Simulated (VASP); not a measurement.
A cell of AlB$_{2}$ (AlB2 type) near equilibrium:

```
AlB2
1.0
    1.50316    -2.60355     0.00000
    1.50316     2.60355     0.00000
    0.00000     0.00000     3.29222
Al B
1 2
Direct
  0.00000   0.00000   0.00000
  0.33333   0.66667   0.50000
  0.66667   0.33333   0.50000
```

Level of theory: PBE GGA, VASP's PBE PAW potentials (set 64) (plane waves; VASP).

| run | ΔE (meV/atom) | σxx | σyy | σzz | largest shear component, with its sign (GPa) | largest force (eV/Å) |
|---|---|---|---|---|---|---|
| as it is | 0.0 | 0.41 | 0.41 | 0.00 | 0.00 | 0.000 |
| after one change | 84.3 | 33.71 | 33.71 | 20.77 | 0.00 | 0.000 |
Stress is in GPa, positive when the cell is compressed.

**Question.** Which change was made?
A. isotropic strain of -4.0 %
B. atom 1 (Al) moved by -0.200 Å along y
C. isotropic strain of +3.0 %
D. atom 3 (B) moved by -0.100 Å along z

**Answer.** A, isotropic strain of -4.0 %

The compound is AlB2 in the AlB2 type structure. The electron count is odd and the run is not spin-polarised, which forces a metal.
